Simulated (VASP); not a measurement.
Output of a VASP run:

### OSZICAR
```
       N       E                     dE             d eps       ncg     rms          rms(c)
DAV:   1     0.101662835803E+03    0.10166E+03   -0.63639E+03   654   0.121E+03
DAV:   2    -0.480561637119E+01   -0.10647E+03   -0.10032E+03   973   0.345E+02
DAV:   3    -0.148980860893E+02   -0.10092E+02   -0.99806E+01   998   0.100E+02
DAV:   4    -0.150524059525E+02   -0.15432E+00   -0.15370E+00  1002   0.112E+01
DAV:   5    -0.150535472000E+02   -0.11412E-02   -0.11409E-02   956   0.832E-01    0.137E+01
DAV:   6    -0.132531734540E+02    0.18004E+01   -0.13891E+01  1000   0.286E+01    0.142E+01
DAV:   7    -0.131246528650E+02    0.12852E+00   -0.71243E-01  1000   0.755E+00    0.836E+00
DAV:   8    -0.131321677630E+02   -0.75149E-02   -0.85579E-02   976   0.397E+00    0.696E-01
DAV:   9    -0.131317283873E+02    0.43938E-03   -0.30611E-03   851   0.587E-01    0.104E-01
DAV:  10    -0.131322451513E+02   -0.51676E-03   -0.63478E-04   941   0.283E-01    0.977E-02
DAV:  11    -0.131322725648E+02   -0.27414E-04   -0.66522E-05   999   0.103E-01    0.306E-02
DAV:  12    -0.131322776977E+02   -0.51329E-05   -0.88883E-06   724   0.268E-02    0.200E-03
DAV:  13    -0.131322778187E+02   -0.12104E-06   -0.13747E-07   555   0.444E-03
   1 F= -.13132278E+02 E0= -.13132631E+02  d E =0.141233E-02
```

OUTCAR:
```
------------------------ aborting loop because EDIFF is reached ----------------------------------------
  FORCE on cell =-STRESS in cart. coord.  units (eV):
  Direction    XX          YY          ZZ          XY          YZ          ZX
  --------------------------------------------------------------------------------------
  Total       -1.8183727     -1.8183727     -1.8183727      0.0000000     -0.0000000      0.0000000
  in kB      -85.8151811    -85.8151811    -85.8151811      0.0000000     -0.0000000      0.0000000
  external PRESSURE =     -85.8151811 kB  Pullay stress =       0.0000000 kB
  volume of cell :       33.95
      direct lattice vectors                 reciprocal lattice vectors
     0.000000000  2.570000000  2.570000000    -0.194552529  0.194552529  0.194552529
     2.570000000  0.000000000  2.570000000     0.194552529 -0.194552529  0.194552529
     2.570000000  2.570000000  0.000000000     0.194552529  0.194552529 -0.194552529
  FREE ENERGIE OF THE ION-ELECTRON SYSTEM (eV)
  ---------------------------------------------------
  free  energy   TOTEN  =       -13.1322778187 eV

  energy  without entropy=      -13.1336901483  energy(sigma->0) =      -13.13263090
```
(Selected blocks of OUTCAR.)

POSCAR:
```
EuO
1
    0.0000000000     2.5700000000     2.5700000000
    2.5700000000     0.0000000000     2.5700000000
    2.5700000000     2.5700000000     0.0000000000
Eu O
1 1
Direct
  0.0000000000   0.0000000000   0.0000000000
  0.5000000000   0.5000000000   0.5000000000
```

### Question
Reconstruct the remaining input files.

### Answer
This is not unique; one that fits is the input of the run itself, PBE GGA, plane waves, VASP's PBE PAW potentials (set 64).

INCAR:
```
! general
SYSTEM   =  EuO
PREC     =  Accurate
ENCUT    =  520
LREAL    =  .FALSE.
LASPH    =  .TRUE.

! electronic loop
EDIFF    =  1E-6
NELM     =  100
ALGO     =  Normal
LMAXMIX  =  6

! smearing
ISMEAR   =  2
SIGMA    =  0.2

! functional
GGA      =  PE

! ions
ISIF     =  2

! output
LWAVE    =  .FALSE.
LCHARG   =  .FALSE.
```

### KPOINTS
```
Automatic mesh
0
Gamma
8 8 8
0 0 0
```

POTCAR, in this order: Eu_2 O (PBE.64 set). Program: vasp_std.

The 4f electrons are frozen in the core of the lanthanide potential, so 4f levels, which can set the real gap, and their magnetism are missing.

The compound is EuO in the rock salt structure. The cell was not relaxed at this level. The run is one of a series of settings (ISMEAR = 2, SIGMA = 0.2 against the base run), some of them coarse on purpose.
